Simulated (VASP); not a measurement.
A VASP calculation is set up with these files.

POSCAR:
```
VN
1
    0.0000000000     2.0700000000     2.0700000000
    2.0700000000     0.0000000000     2.0700000000
    2.0700000000     2.0700000000     0.0000000000
V N
1 1
Direct
  0.0000000000   0.0000000000   0.0000000000
  0.5000000000   0.5000000000   0.5000000000
```

### INCAR
```
SYSTEM = VN
PREC = Accurate
ENCUT = 520
EDIFF = 1E-6
NELM = 100
ALGO = Normal
LREAL = .FALSE.
LASPH = .TRUE.
ISMEAR = 1
SIGMA = 0.1
GGA = PE
LMAXMIX = 4
LWAVE = .FALSE.
LCHARG = .FALSE.
ISIF = 2
ISPIN = 2
MAGMOM = 1.0 1.0 1.0
```

KPOINTS:
```
Automatic mesh
0
Gamma
11 11 11
0 0 0
```

POTCAR, in this order: V_sv N (PBE.64 set). Program: vasp_std.

Task: One choice in this input is risky. Which, and does it do harm here?

Result: The risk: MAGMOM holds more values than there are atoms. Here it does no harm: the run (PBE GGA, plane waves, VASP's PBE PAW potentials (set 64)) converges to the same energy and pressure as with the safe setting.
File OSZICAR:
```
       N       E                     dE             d eps       ncg     rms          rms(c)
DAV:   1     0.143803198810E+03    0.14380E+03   -0.98550E+03  3136   0.146E+03
DAV:   2    -0.180808313548E+02   -0.16188E+03   -0.15619E+03  3436   0.400E+02
DAV:   3    -0.240860719396E+02   -0.60052E+01   -0.59467E+01  3670   0.818E+01
DAV:   4    -0.241356586768E+02   -0.49587E-01   -0.49600E-01  3382   0.795E+00
DAV:   5    -0.241359712893E+02   -0.31261E-03   -0.31261E-03  3538   0.667E-01    0.297E+01
DAV:   6    -0.204007481462E+02    0.37352E+01   -0.26932E+01  4174   0.672E+01    0.988E+00
DAV:   7    -0.194511576871E+02    0.94959E+00   -0.75272E+00  3696   0.338E+01    0.944E+00
DAV:   8    -0.193021458780E+02    0.14901E+00   -0.68055E-01  3300   0.117E+01    0.162E+00
DAV:   9    -0.192986461225E+02    0.34998E-02   -0.29215E-02  3328   0.213E+00    0.584E-01
DAV:  10    -0.192968030884E+02    0.18430E-02   -0.54676E-03  3886   0.932E-01    0.300E-01
DAV:  11    -0.192964313009E+02    0.37179E-03   -0.10203E-03  3226   0.419E-01    0.160E-01
DAV:  12    -0.192964211524E+02    0.10148E-04   -0.44896E-04  3256   0.288E-01    0.365E-02
DAV:  13    -0.192964307573E+02   -0.96048E-05   -0.35980E-05  3256   0.743E-02    0.280E-02
DAV:  14    -0.192964421303E+02   -0.11373E-04   -0.10396E-05  3604   0.358E-02    0.147E-02
DAV:  15    -0.192964453874E+02   -0.32570E-05   -0.24063E-06  2678   0.165E-02    0.783E-03
DAV:  16    -0.192964470365E+02   -0.16492E-05   -0.26762E-06  2614   0.166E-02    0.526E-03
DAV:  17    -0.192964473407E+02   -0.30420E-06   -0.10586E-06  1786   0.113E-02
   1 F= -.19296447E+02 E0= -.19296492E+02  d E =0.135268E-03  mag=    -0.0001
```

The compound is VN in the rock salt structure, which distorts at low temperature. The cell was not relaxed at this level.
